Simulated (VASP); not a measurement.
A convergence study with VASP on Gd (hcp): one setting is varied, all else stays as given below, so the limit is that of these other settings. The cell's lengths are 1 % over those of the tabulated start and one atom is moved, so it is off equilibrium.

```yaml
crystal:
  lattice:
    - [1.83315, -3.17511, 0.00000]
    - [1.83315, 3.17511, 0.00000]
    - [0.00000, 0.00000, 5.83780]
  atoms:
    - { symbol: Gd, position: [0.33333, 0.66667, 0.25000] }
    - { symbol: Gd, position: [0.68320, 0.34986, 0.75000] }
```

All values below come from PBE GGA, VASP's PBE PAW potentials (set 64) (plane waves; VASP). The tightest run used: 1000 eV cut-off, 13×13×7 Γ-centred mesh, first-order Methfessel-Paxton smearing of 0.10 eV, potentials Gd_3.

The 4f electrons are frozen in the core of the lanthanide potential, so 4f levels, which can set the real gap, and their magnetism are missing.

The reference is ENCUT = 1000, which took about 20 core-minutes. Costs are core time on shared hosts, one run each; read them as rough ratios.

**Question.** Of the settings ENCUT = 150; ENCUT = 200; ENCUT = 250; ENCUT = 300; ENCUT = 350; ENCUT = 400; ENCUT = 450; ENCUT = 500; ENCUT = 550; ENCUT = 600; ENCUT = 650; ENCUT = 700; ENCUT = 750; ENCUT = 800; ENCUT = 850; ENCUT = 1000, which is the lowest that keeps the difference from the reference in E (eV/atom) within 0.005 from there on, and what does it cost?

**Answer.** ENCUT = 250; its cost over the reference is about 1/10.
| setting | difference in E (eV/atom) | cost over the reference |
|---|---|---|
| ENCUT = 150 | 0.0217 | about 1/20 |
| ENCUT = 200 | 0.0073 | about 1/10 |
| ENCUT = 250 | 0.0018 | about 1/10 |
| ENCUT = 300 | 0.0010 | about 1/6 |
| ENCUT = 350 | 0.0006 | about 1/5 |
| ENCUT = 400 | 0.0002 | about 1/5 |
| ENCUT = 450 | 0.0001 | about 1/3 |
| ENCUT = 500 | 0.0000 | about 1/3 |
| ENCUT = 550 | 0.0001 | about 1/3 |
| ENCUT = 600 | 0.0001 | about 1/2 |
| ENCUT = 650 | 0.0000 | about 1/2 |
| ENCUT = 700 | 0.0000 | about 1/2 |
| ENCUT = 750 | 0.0000 | within a factor of 2 |
| ENCUT = 800 | 0.0000 | within a factor of 2 |
| ENCUT = 850 | 0.0000 | within a factor of 2 |
| ENCUT = 1000 | 0.0000 | reference |

Left out are rungs that failed or repeat a setting and relaxations that didn't move; long series are thinned to 24 rows.

The compound is Gd in the hcp structure. The cell was not relaxed at this level, it is distorted from the ideal structure.
